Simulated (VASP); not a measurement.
## Driving VASP from ASE on AlRu

Do ASE scripts that read AlRu from different structure formats give one answer, and do several routes find one equilibrium volume? All runs use PBEsol. Left out of this account: 1 further run (fields: a reference on another mesh). The start is a cell from a database of measured crystal structures.

Method: PBEsol; plane waves and PAW (Al, Ru_pv), in VASP 6.6.1.

## 1. The starting structure

It takes space group Pm-3m (No. 221, cubic). The conventional cell has a = 2.992 Å, b = 2.992 Å, c = 2.992 Å, α = 90.00°, β = 90.00°, γ = 90.00°. Nearest to Al lie 8 Ru at 2.59 Å. Ru has 8 Al at 2.59 Å nearest. Farther neighbours are not listed.

## 2. Total energy, forces and stress (PBEsol, through ASE)

A single point through ASE, with the structure read from an extended xyz file.

The input, run.py:

```python
import numpy as np
from ase.calculators.vasp import Vasp
from ase.io import read
from ase.dft.bandgap import bandgap

atoms = read('AlRu.xyz')

calc = Vasp(
    xc='pbesol',
    pp='PBE',
    prec='Accurate',
    encut=400,
    ediff=1e-06,
    nelm=100,
    ismear=-1,
    sigma=0.05,
    lreal=False,
    algo='Normal',
    nbands=14,
    lasph=True,
    lorbit=11,
    lwave=False,
    lcharg=False,
    kpar=2,
    isif=2,
    pp_version='64',
    setups={'Al': '', 'Ru': '_pv'},
    kpts=(13, 13, 13),
    gamma=True,
    txt='vasp.out',
)
atoms.calc = calc

print("energy (eV):", round(atoms.get_potential_energy(), 6))
print("Fermi level (eV):", round(calc.get_fermi_level(), 4))
print("forces (eV/A):")
print(np.round(atoms.get_forces(), 4))
print("stress (GPa, Voigt, tension positive):", np.round(atoms.get_stress() * 160.21766, 3))
gap, p1, p2 = bandgap(calc, direct=False)
print("gap on the mesh (eV):", round(gap, 4))
```

The input, AlRu.xyz:

```xyz
2
Lattice="2.9916000000 0.0000000000 0.0000000000 0.0000000000 2.9916000000 0.0000000000 0.0000000000 0.0000000000 2.9916000000" Properties=species:S:1:pos:R:3 pbc="T T T"
Al     0.0000000000      0.0000000000      0.0000000000
Ru     1.4958000000      1.4958000000      1.4958000000
```

Potentials, in the order of the species: Al and Ru_pv (PBE family, release 64).

The run is started by

```sh
$ export ASE_VASP_COMMAND="mpirun -np 2 vasp_std"
$ python run.py
```

What it wrote:

```text
energy (eV): -15.517378
Fermi level (eV): 10.6342
forces (eV/A):
[[0. 0. 0.]
 [0. 0. 0.]]
stress (GPa, Voigt, tension positive): [ 3.645  3.645  3.645 -0.     0.     0.   ]
gap on the mesh (eV): 0.0
```

The job ended after 8.6 s (2 MPI ranks of Intel Xeon 6975P-C (Granite Rapids), shared host; peak memory 0.24 GiB; 14 s of CPU time).

Lines that name or quote the potential files are left out of all logs, and their timing lines are given in words.

The INCAR that ASE wrote:

```
ENCUT = 400.000000
SIGMA = 0.050000
EDIFF = 1.00e-06
ALGO = Normal
GGA = PS
PREC = Accurate
ISIF = 2
ISMEAR = -1
KPAR = 2
LORBIT = 11
NBANDS = 14
NELM = 100
LASPH = .TRUE.
LCHARG = .FALSE.
LWAVE = .FALSE.
LREAL = .FALSE.
```

The KPOINTS that ASE wrote:

```
KPOINTS created by Atomic Simulation Environment
0
Gamma
13 13 13
0 0 0
```

vasp.out:

```text
[banner, memory and clock lines left out]
running    2 mpi-ranks, on    1 nodes
 distrk:  each k-point on    1 cores,    2 groups
 distr:  one band on    1 cores,    1 groups

 POSCAR found type information on POSCAR AlRu
 POSCAR found :  2 types and       2 ions
|                                                                             |
|               ----> ADVICE to this user running VASP <----                  |
|                                                                             |
|     You enforced a specific xc type in the INCAR file but a different       |
|     [... a line on the potential file left out ...]
|     I HOPE YOU KNOW WHAT YOU ARE DOING!                                     |
|                                                                             |

 LDA part: xc-table for (Slater+PW92), standard interpolation
 POSCAR, INCAR and KPOINTS ok, starting setup
 FFT: planning ... GRIDC
 FFT: planning ... GRID_SOFT
 FFT: planning ... GRID
 WAVECAR not read
 entering main loop
       N       E                     dE             d eps       ncg     rms          rms(c)
DAV:   1     0.863402481686E+02    0.86340E+02   -0.83080E+03  2552   0.913E+02
DAV:   2    -0.149064827149E+02   -0.10125E+03   -0.96409E+02  2664   0.276E+02
DAV:   3    -0.162983129148E+02   -0.13918E+01   -0.13828E+01  2844   0.341E+01
DAV:   4    -0.163094945393E+02   -0.11182E-01   -0.11180E-01  2998   0.311E+00
DAV:   5    -0.163096928400E+02   -0.19830E-03   -0.19829E-03  3004   0.349E-01    0.132E+01
DAV:   6    -0.156269564940E+02    0.68274E+00   -0.31167E+00  2388   0.200E+01    0.240E+00
DAV:   7    -0.155410607698E+02    0.85896E-01   -0.24434E-01  2556   0.582E+00    0.207E+00
DAV:   8    -0.155235271371E+02    0.17534E-01   -0.21519E-02  3000   0.106E+00    0.220E-01
DAV:   9    -0.155233851282E+02    0.14201E-03   -0.64104E-04  2988   0.168E-01    0.135E-01
DAV:  10    -0.155233704990E+02    0.14629E-04   -0.46875E-05  2884   0.822E-02    0.124E-02
DAV:  11    -0.155233692561E+02    0.12429E-05   -0.34364E-06  3084   0.224E-02    0.491E-03
DAV:  12    -0.155233687162E+02    0.53987E-06   -0.12618E-07  2058   0.344E-03
   1 F= -.15523369E+02 E0= -.15517378E+02  d E =-.119813E-01
```

OUTCAR, selected parts (step 2):

```text
ion  position               nearest neighbor table
   1  0.000  0.000  0.000-   2 2.59   2 2.59   2 2.59   2 2.59   2 2.59   2 2.59   2 2.59   2 2.59

  LATTYP: Found a simple cubic cell.
 ALAT       =     2.9916000000

 Subroutine GETGRP returns: Found 48 space group operations
 (whereof 48 operations were pure point group operations)

The static configuration has the point symmetry O_h .

 Found     84 irreducible k-points:

   k-points           NKPTS =     84   k-points in BZ     NKDIM =     84   number of bands    NBANDS=     14

   dimension x,y,z NGX =    20 NGY =   20 NGZ =   20
   dimension x,y,z NGXF=    40 NGYF=   40 NGZF=   40

   ENCUT  =  400.0 eV  29.40 Ry    5.42 a.u.   4.88  4.88  4.88*2*pi/ulx,y,z

   NELECT =      17.0000    total number of electrons

 k-points in reciprocal lattice and weights: KPOINTS created by Atomic Simulation Env
   0.00000000  0.00000000  0.00000000       0.000
   0.07692308  0.00000000  0.00000000       0.003
   0.15384615  0.00000000  0.00000000       0.003
   0.23076923  0.00000000  0.00000000       0.003
   0.30769231  0.00000000  0.00000000       0.003
   0.38461538  0.00000000  0.00000000       0.003
   0.46153846  0.00000000  0.00000000       0.003
   0.07692308  0.07692308  0.00000000       0.005
   0.15384615  0.07692308  0.00000000       0.011
[...]
0.46153846  0.46153846  0.38461538       0.011
   0.46153846  0.46153846  0.46153846       0.004

 average (electrostatic) potential at core
       1 -68.2993       2 -68.0189

 E-fermi :  10.6342

 k-point     1 :       0.0000    0.0000    0.0000
  band No.  band energies     occupation
    ...
      2     -31.1044      2.00000
      3     -31.1044      2.00000
      4       0.9131      2.00000
      5       7.0083      2.00000
      6       7.0083      2.00000
      7      10.7955      0.07637
      8      10.7955      0.07637
      9      10.7955      0.07637
     10      16.6696      0.00000
     11      16.6696      0.00000
    ...

 k-point     2 :       0.0769    0.0000    0.0000
  band No.  band energies     occupation
    ...
      4       1.0270      2.00000
      5       7.0482      2.00000
      6       7.0482      2.00000
      7      10.6523      0.82026
      8      10.6523      0.82026
      9      10.8095      0.05822
     10      16.1189      0.00000
     11      16.8988      0.00000
     12      16.8988      0.00000
     13      21.3383      0.00000
    ...

 k-point     3 :       0.1538    0.0000    0.0000
  band No.  band energies     occupation
    ...
      4       1.3627      2.00000
      5       7.1304      2.00000
      6       7.1620      2.00000
      7      10.2961      1.99768
      8      10.2961      1.99768
      9      10.8487      0.02700
     10      14.9953      0.00000
     11      17.5138      0.00000
     12      17.5138      0.00000
     13      20.6800      0.00000
    ...

  Total       -0.6091439     -0.6091439     -0.6091439     -0.0000000      0.0000000     -0.0000000
  in kB      -36.4518792    -36.4518792    -36.4518792     -0.0000000      0.0000000     -0.0000000
  external PRESSURE =     -36.4518792 kB  Pullay stress =       0.0000000 kB

  energy-cutoff  :      400.00
  volume of cell :       26.77
      direct lattice vectors                 reciprocal lattice vectors
     2.991600000  0.000000000  0.000000000     0.334269287  0.000000000  0.000000000
     0.000000000  2.991600000  0.000000000     0.000000000  0.334269287  0.000000000
     0.000000000  0.000000000  2.991600000     0.000000000  0.000000000  0.334269287

 POSITION                                       TOTAL-FORCE (eV/Angst)
 -----------------------------------------------------------------------------------
      0.00000      0.00000      0.00000         0.000000      0.000000      0.000000
      1.49580      1.49580      1.49580         0.000000      0.000000      0.000000
 -----------------------------------------------------------------------------------
    total drift:                               -0.000000      0.000000     -0.000000

  FREE ENERGIE OF THE ION-ELECTRON SYSTEM (eV)
  ---------------------------------------------------
  free  energy   TOTEN  =       -15.5233687162 eV

  energy  without entropy=      -15.5113874348  energy(sigma->0) =      -15.51737808

 total charge
# of ion       s       p       d       tot
------------------------------------------
    1        0.390   0.419   0.000   0.809
    2        0.336   6.245   6.208  12.788
--------------------------------------------------
tot          0.726   6.664   6.208  13.597

[... 3 further parts left out ...]
```

This run has no spin polarisation. Its electron count is odd, so without a moment it is a metal by construction. The PAW data sets were made with PBE, which is usual practice but a small mismatch for other functionals. At this level the cell is under a tension of 3.6 GPa, so at these settings it is away from equilibrium.

This step gave:

- SCF cycles: 12
- electrons: 17
- bands: 14
- irreducible k-points: 84
- symmetry operations: 48
- free energy (TOTEN): -15.52 eV
- energy at zero smearing: -15.52 eV
- Fermi energy: 10.63 eV
- pressure: -3.645 GPa
- metallic: yes

The pressure is -3.65 GPa and the largest force 0.000 eV/Å, so the cell is not at a minimum at these settings.

## 3. Self-consistent run (PBEsol, through ASE)

The single point through ASE, with the structure read from a CIF with its space group. The mesh changes to 8×8×8, so this is no clean test of the format.

Changes to run.py since step 2:

```diff
@@ -5,3 +5,3 @@
 
-atoms = read('AlRu.xyz')
+atoms = read('AlRu.cif')
 
@@ -27,3 +27,3 @@
     setups={'Al': '', 'Ru': '_pv'},
-    kpts=(13, 13, 13),
+    kpts=(8, 8, 8),
     gamma=True,
```

The input, AlRu.cif:

```cif
data_AlRu
_cell_length_a 2.99160000
_cell_length_b 2.99160000
_cell_length_c 2.99160000
_cell_angle_alpha 90.00000000
_cell_angle_beta 90.00000000
_cell_angle_gamma 90.00000000
_space_group_name_H-M_alt 'Pm-3m'
_space_group_name_Hall '-P 4 2 3'
_space_group_IT_number 221
loop_
_space_group_symop_operation_xyz
'x,y,z'
'-x,-y,-z'
'-y,x,z'
'y,-x,-z'
'-x,-y,z'
'x,y,-z'
'y,-x,z'
'-y,x,-z'
'x,-y,-z'
'-x,y,z'
'-y,-x,-z'
'y,x,z'
'-x,y,-z'
'x,-y,z'
'y,x,-z'
'-y,-x,z'
'z,x,y'
'-z,-x,-y'
'z,-y,x'
'-z,y,-x'
'z,-x,-y'
'-z,x,y'
'z,y,-x'
'-z,-y,x'
'-z,x,-y'
'z,-x,y'
'-z,-y,-x'
'z,y,x'
'-z,-x,y'
'z,x,-y'
'-z,y,x'
'z,-y,-x'
'y,z,x'
'-y,-z,-x'
'x,z,-y'
'-x,-z,y'
'-y,z,-x'
'y,-z,x'
'-x,z,y'
'x,-z,-y'
'-y,-z,x'
'y,z,-x'
'-x,-z,-y'
'x,z,y'
'y,-z,-x'
'-y,z,x'
'x,-z,y'
'-x,z,-y'
loop_
_atom_site_label
_atom_site_type_symbol
_atom_site_symmetry_multiplicity
_atom_site_Wyckoff_symbol
_atom_site_fract_x
_atom_site_fract_y
_atom_site_fract_z
_atom_site_occupancy
Al1 Al 1 a 0.0000000000 0.0000000000 0.0000000000 1
Ru1 Ru 1 b 0.5000000000 0.5000000000 0.5000000000 1
```

What it wrote:

```text
energy (eV): -15.47441
Fermi level (eV): 10.6581
forces (eV/A):
[[0. 0. 0.]
 [0. 0. 0.]]
stress (GPa, Voigt, tension positive): [ 3.264  3.264  3.264  0.     0.    -0.   ]
gap on the mesh (eV): 0.0
```

Wall time 5.4 s (2 MPI ranks); peak memory 0.24 GiB.

The INCAR that ASE wrote:

```
ENCUT = 400.000000
SIGMA = 0.050000
EDIFF = 1.00e-06
ALGO = Normal
GGA = PS
PREC = Accurate
ISIF = 2
ISMEAR = -1
KPAR = 2
LORBIT = 11
NBANDS = 14
NELM = 100
LASPH = .TRUE.
LCHARG = .FALSE.
LWAVE = .FALSE.
LREAL = .FALSE.
```

The KPOINTS that ASE wrote:

```
KPOINTS created by Atomic Simulation Environment
0
Gamma
8 8 8
0 0 0
```

vasp.out:

```text
[banner, memory and clock lines left out]
running    2 mpi-ranks, on    1 nodes
 distrk:  each k-point on    1 cores,    2 groups
 distr:  one band on    1 cores,    1 groups

 POSCAR found type information on POSCAR AlRu
 POSCAR found :  2 types and       2 ions
 [... a notice as in an earlier step ...]

 LDA part: xc-table for (Slater+PW92), standard interpolation
 POSCAR, INCAR and KPOINTS ok, starting setup
 FFT: planning ... GRIDC
 FFT: planning ... GRID_SOFT
 FFT: planning ... GRID
 WAVECAR not read
 entering main loop
       N       E                     dE             d eps       ncg     rms          rms(c)
DAV:   1     0.858629494361E+02    0.85863E+02   -0.81325E+03  1068   0.904E+02
DAV:   2    -0.149146388992E+02   -0.10078E+03   -0.96226E+02  1070   0.274E+02
DAV:   3    -0.162704782504E+02   -0.13558E+01   -0.13475E+01  1172   0.340E+01
DAV:   4    -0.162824176828E+02   -0.11939E-01   -0.11938E-01  1212   0.316E+00
DAV:   5    -0.162826281819E+02   -0.21050E-03   -0.21050E-03  1294   0.350E-01    0.132E+01
DAV:   6    -0.156018920910E+02    0.68074E+00   -0.31535E+00   992   0.202E+01    0.252E+00
DAV:   7    -0.155025464475E+02    0.99346E-01   -0.28216E-01  1040   0.625E+00    0.217E+00
DAV:   8    -0.154845099879E+02    0.18036E-01   -0.23397E-02  1190   0.123E+00    0.225E-01
DAV:   9    -0.154842997127E+02    0.21028E-03   -0.84613E-04  1214   0.180E-01    0.148E-01
DAV:  10    -0.154842874752E+02    0.12237E-04   -0.45802E-05  1194   0.784E-02    0.194E-02
DAV:  11    -0.154842851648E+02    0.23104E-05   -0.55053E-06  1202   0.275E-02    0.764E-03
DAV:  12    -0.154842846831E+02    0.48161E-06   -0.10098E-07   754   0.315E-03
   1 F= -.15484285E+02 E0= -.15474410E+02  d E =-.197489E-01
```

From OUTCAR (step 3):

```text
The static configuration has the point symmetry O_h .

 Found     35 irreducible k-points:

   k-points           NKPTS =     35   k-points in BZ     NKDIM =     35   number of bands    NBANDS=     14

   NELECT =      17.0000    total number of electrons

 E-fermi :  10.6581

 k-point     1 :       0.0000    0.0000    0.0000
  band No.  band energies     occupation
    ...
      2     -31.0866      2.00000
      3     -31.0866      2.00000
      4       0.9123      2.00000
      5       7.0157      2.00000
      6       7.0157      2.00000
      7      10.8080      0.09495
      8      10.8080      0.09495
      9      10.8080      0.09495
     10      16.6689      0.00000
     11      16.6689      0.00000
    ...

 k-point     2 :       0.1250    0.0000    0.0000
  band No.  band energies     occupation
    ...
      4       1.2109      2.00000
      5       7.1073      2.00000
      6       7.1191      2.00000
      7      10.4575      1.96442
      8      10.4575      1.96442
      9      10.8441      0.04730
     10      15.4367      0.00000
     11      17.2468      0.00000
     12      17.2468      0.00000
     13      20.9605      0.00000
    ...

  Total       -0.5454887     -0.5454887     -0.5454887      0.0000000      0.0000000     -0.0000000
  in kB      -32.6426753    -32.6426753    -32.6426753      0.0000000      0.0000000     -0.0000000
  external PRESSURE =     -32.6426753 kB  Pullay stress =       0.0000000 kB

  FREE ENERGIE OF THE ION-ELECTRON SYSTEM (eV)
  ---------------------------------------------------
  free  energy   TOTEN  =       -15.4842846831 eV

  energy  without entropy=      -15.4645358183  energy(sigma->0) =      -15.47441025

 total charge
# of ion       s       p       d       tot
------------------------------------------
    1        0.390   0.419   0.000   0.809
    2        0.334   6.244   6.213  12.791
--------------------------------------------------
tot          0.725   6.663   6.213  13.600

[... 7 parts as in an earlier step ...]

[... 6 further parts left out ...]
```

The k-mesh is coarse for a metal. At this level the cell is under a tension of 3.3 GPa, so at these settings it is away from equilibrium.

Numbers from this step:

| Item | Value |
| --- | --- |
| irreducible k-points | 35 |
| free energy (TOTEN) | -15.48 eV |
| energy at zero smearing | -15.47 eV |
| Fermi energy | 10.66 eV |
| pressure | -3.264 GPa |

The energy lies +21.48 meV an atom from the first script, on another mesh.

(Part 1 of 3 ends here.)

[Lines on the potential files, build, host, timing and source positions are cut from VASP's logs without a mark.]

[Logs are printed without paths, hosts, clocks, repeated set-up lines and the standing remarks that a program may print on its own settings, such as how far it seeks lower states.]

[Hosts, paths, dates, database ids (printed as entryN), source tags and the programs' standing remarks are cut or masked in the printed files.]

[A measured line is paired with the nearest computed mode of its activity, which favours agreement.]

[In band tables of VASP the shares of atoms and orbitals are scaled to a sum of 1 inside the atoms' spheres.]
